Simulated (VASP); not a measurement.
OSZICAR of a VASP run on CdF2 (fluorite):

**OSZICAR**
```
       N       E                     dE             d eps       ncg     rms          rms(c)
DAV:   1     0.213441432591E+03    0.21344E+03   -0.17180E+04  1026   0.173E+03
DAV:   2    -0.302979851379E+01   -0.21647E+03   -0.21074E+03  1108   0.398E+02
DAV:   3    -0.126034388061E+02   -0.95736E+01   -0.95525E+01  1031   0.930E+01
DAV:   4    -0.126555370990E+02   -0.52098E-01   -0.52088E-01  1118   0.694E+00
DAV:   5    -0.126557330764E+02   -0.19598E-03   -0.19598E-03  1077   0.379E-01    0.100E+01
DAV:   6    -0.108780870701E+02    0.17776E+01   -0.53845E+00  1278   0.453E+01    0.722E+00
DAV:   7    -0.109188512852E+02   -0.40764E-01   -0.89124E-01   987   0.101E+01    0.417E+00
DAV:   8    -0.109104294466E+02    0.84218E-02   -0.17177E-01  1059   0.420E+00    0.752E-01
DAV:   9    -0.109007392821E+02    0.96902E-02   -0.43970E-02  1196   0.256E+00    0.989E-02
DAV:  10    -0.109012957242E+02   -0.55644E-03   -0.32216E-03  1003   0.736E-01    0.120E-01
DAV:  11    -0.109013837933E+02   -0.88069E-04   -0.17978E-04  1113   0.174E-01    0.465E-02
DAV:  12    -0.109014161288E+02   -0.32335E-04   -0.84913E-05   992   0.849E-02    0.175E-02
DAV:  13    -0.109014181960E+02   -0.20672E-05   -0.57307E-06  1137   0.208E-02    0.583E-03
DAV:  14    -0.109014181225E+02    0.73548E-07   -0.13839E-06   994   0.182E-02    0.150E-03
DAV:  15    -0.109014181725E+02   -0.50053E-07   -0.73256E-08   837   0.382E-03
   1 F= -.10395930E+02 E0= -.10395930E+02  d E =-.103959E+02
```

Which electronic solver shows in the log?

It is blocked Davidson (ALGO = Normal, or the opening steps of other solvers). The INCAR had ALGO = Normal.

Can the final energy be trusted as converged?

The run converged. It stopped with EDIFF = 1E-7, NELM = 100, NSW = 40 and EDIFFG = -0.01 after 1 ionic step (PBE GGA, plane waves, VASP's PBE PAW potentials (set 64)).

The compound is CdF2 in the fluorite structure. This run relaxes it under an external pressure of 2 GPa (PSTRESS = 20), starting from a cell already relaxed at that pressure. F in the last line is therefore the enthalpy, with the PV term included, and lies above the energy of the last electronic step, -10.9014 eV.
